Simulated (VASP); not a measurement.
Computed with PBE GGA, VASP's PBE PAW potentials (set 64) (plane waves; VASP).

A VASP calculation is set up with these files.

### INCAR
```
ALGO  =  Normal
EDIFF  =  1E-7
ENCUT  =  600
GGA  =  PE
ISIF  =  2
ISMEAR  =  0
LASPH  =  .TRUE.
LCHARG  =  .FALSE.
LREAL  =  .FALSE.
LWAVE  =  .FALSE.
NELM  =  100
PREC  =  Accurate
SIGMA  =  0.05
SYSTEM  =  BN
```

KPOINTS:
```
Automatic mesh
0
Gamma
10 10 6
0 0 0
```

**POSCAR**
```
BN
8.4508560
  0.1511755213  -0.2618437100   0.0000000000
  0.1511755213   0.2618437100   0.0000000000
  0.0000000000   0.0000000000   0.5000000076
B N
2 2
Cart
  0.1511755213  -0.0872814112   0.2501186776
  0.1511755213   0.0872814112   0.0001186738
  0.1511755213  -0.0872814112   0.4373813328
  0.1511755213   0.0872814112   0.1844230488
```

POTCAR, in this order: B N (PBE.64 set). Program: vasp_std.

Output of the run:

OSZICAR:
```
       N       E                     dE             d eps       ncg     rms          rms(c)
DAV:   1     0.598311418340E+02    0.59831E+02   -0.94926E+03  1728   0.145E+03
DAV:   2    -0.337635824258E+02   -0.93595E+02   -0.86478E+02  2456   0.308E+02
DAV:   3    -0.367218687762E+02   -0.29583E+01   -0.29455E+01  2292   0.547E+01
DAV:   4    -0.367398729087E+02   -0.18004E-01   -0.17990E-01  2148   0.433E+00
DAV:   5    -0.367400753782E+02   -0.20247E-03   -0.20238E-03  2248   0.440E-01    0.938E+00
DAV:   6    -0.349909170173E+02    0.17492E+01   -0.47957E+00  2184   0.191E+01    0.446E+00
DAV:   7    -0.348576987035E+02    0.13322E+00   -0.22679E-01  2080   0.516E+00    0.268E+00
DAV:   8    -0.348287240355E+02    0.28975E-01   -0.74325E-02  1980   0.257E+00    0.236E-01
DAV:   9    -0.348276521613E+02    0.10719E-02   -0.25317E-03  2216   0.590E-01    0.123E-01
DAV:  10    -0.348279086727E+02   -0.25651E-03   -0.41677E-04  2068   0.204E-01    0.281E-02
DAV:  11    -0.348279111598E+02   -0.24871E-05   -0.61835E-05  2228   0.720E-02    0.123E-02
DAV:  12    -0.348279134221E+02   -0.22623E-05   -0.42523E-06  2148   0.228E-02    0.536E-03
DAV:  13    -0.348279138247E+02   -0.40251E-06   -0.30431E-07  2184   0.575E-03    0.141E-03
DAV:  14    -0.348279138293E+02   -0.46380E-08   -0.57494E-08  1340   0.235E-03
   1 F= -.34827914E+02 E0= -.34827914E+02  d E =-.645808E-12
```

**OUTCAR**
```
------------------------ aborting loop because EDIFF is reached ----------------------------------------
  FORCE on cell =-STRESS in cart. coord.  units (eV):
  Direction    XX          YY          ZZ          XY          YZ          ZX
  --------------------------------------------------------------------------------------
  Total       -0.0624613     -0.0624613     -0.0106555      0.0000000      0.0000000      0.0000000
  in kB       -4.1888599     -4.1888608     -0.7145924      0.0000000      0.0000000      0.0000000
  external PRESSURE =      -3.0307710 kB  Pullay stress =       0.0000000 kB
  volume of cell :       23.89
      direct lattice vectors                 reciprocal lattice vectors
     1.277562561 -2.212803488  0.000000000     0.391370266 -0.225957706  0.000000000
     1.277562561  2.212803488  0.000000000     0.391370266  0.225957706  0.000000000
     0.000000000  0.000000000  4.225428064     0.000000000  0.000000000  0.236662413
 POSITION                                       TOTAL-FORCE (eV/Angst)
 -----------------------------------------------------------------------------------
      1.27756     -0.73760      2.11372        -0.000000     -0.000000     -0.375592
      1.27756      0.73760      0.00100        -0.000000     -0.000000     -0.241295
      1.27756     -0.73760      3.69625        -0.000000      0.000000     -0.340914
      1.27756      0.73760      1.55853         0.000000      0.000000      0.957802
 -----------------------------------------------------------------------------------
    total drift:                               -0.000000     -0.000005      0.000004
  FREE ENERGIE OF THE ION-ELECTRON SYSTEM (eV)
  ---------------------------------------------------
  free  energy   TOTEN  =       -34.8279138293 eV

  energy  without entropy=      -34.8279138293  energy(sigma->0) =      -34.82791383
```
(Selected blocks of OUTCAR.)

The compound is BN in the wurtzite structure, a metastable high-pressure form. This cell was strained or had an atom moved on purpose.
